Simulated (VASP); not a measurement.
Input:

```
CELL_PARAMETERS angstrom
      1.48220    -2.56725     0.00000
      1.48220     2.56725     0.00000
      0.00000     0.00000     9.79059
ATOMIC_POSITIONS crystal
  La 0.00000 0.00000 0.50000
  La 0.00000 0.00000 0.00000
  La 0.33333 0.66667 0.25000
  La 0.66667 0.33333 0.75000
```

Computed with LDA (Ceperley-Alder, Perdew-Zunger), VASP's LDA PAW potentials (set 64) (plane waves; VASP). Numerical set-up: 500 eV cut-off, 12×12×3 Γ-centred mesh, first-order Methfessel-Paxton smearing of 0.10 eV, potentials La.

The ions, cell shape and volume at an external pressure of 45.0 GPa are relaxed. What does this cell relax into?

```
CELL_PARAMETERS angstrom
      1.48863    -2.57839     0.00000
      1.48863     2.57839     0.00000
      0.00000     0.00000     9.72596
ATOMIC_POSITIONS crystal
  La 0.00000 0.00000 0.50000
  La 0.00000 0.00000 0.00000
  La 0.33333 0.66667 0.25000
  La 0.66667 0.33333 0.75000
```
Space group P6_3/mmc (194), at a tolerance of 0.03 Å.

How do energy and volume change from the first to the last step?

The energy (σ→0) changes by -11.7 meV/atom and the volume by +0.2 %, in 10 ionic steps.

```json
[
 {"step": "1", "E(σ→0) (eV)": "-17.7085", "max force (eV/Å)": "0.000", "pressure (GPa)": "45.32", "volume (Å³)": "74.51"},
 {"step": "2", "E(σ→0) (eV)": "-17.8237", "max force (eV/Å)": "0.000", "pressure (GPa)": "44.25", "volume (Å³)": "74.91"},
 {"step": "3", "E(σ→0) (eV)": "-17.8188", "max force (eV/Å)": "0.000", "pressure (GPa)": "44.30", "volume (Å³)": "74.89"},
 {"step": "4", "E(σ→0) (eV)": "-17.7563", "max force (eV/Å)": "0.000", "pressure (GPa)": "45.09", "volume (Å³)": "74.67"},
 {"step": "5", "E(σ→0) (eV)": "-17.7746", "max force (eV/Å)": "0.000", "pressure (GPa)": "44.86", "volume (Å³)": "74.73"},
 {"step": "6", "E(σ→0) (eV)": "-17.7755", "max force (eV/Å)": "0.000", "pressure (GPa)": "44.88", "volume (Å³)": "74.73"},
 {"step": "7", "E(σ→0) (eV)": "-17.7974", "max force (eV/Å)": "0.000", "pressure (GPa)": "44.57", "volume (Å³)": "74.81"},
 {"step": "8", "E(σ→0) (eV)": "-17.7775", "max force (eV/Å)": "0.000", "pressure (GPa)": "44.82", "volume (Å³)": "74.74"},
 {"step": "9", "E(σ→0) (eV)": "-17.7765", "max force (eV/Å)": "0.000", "pressure (GPa)": "44.81", "volume (Å³)": "74.74"},
 {"step": "10", "E(σ→0) (eV)": "-17.7553", "max force (eV/Å)": "0.000", "pressure (GPa)": "45.03", "volume (Å³)": "74.66"}
]
```

The compound is La in the dhcp structure. This run relaxes it under an external pressure of 45 GPa. Symmetry was kept, so distortions that lower it aren't found.
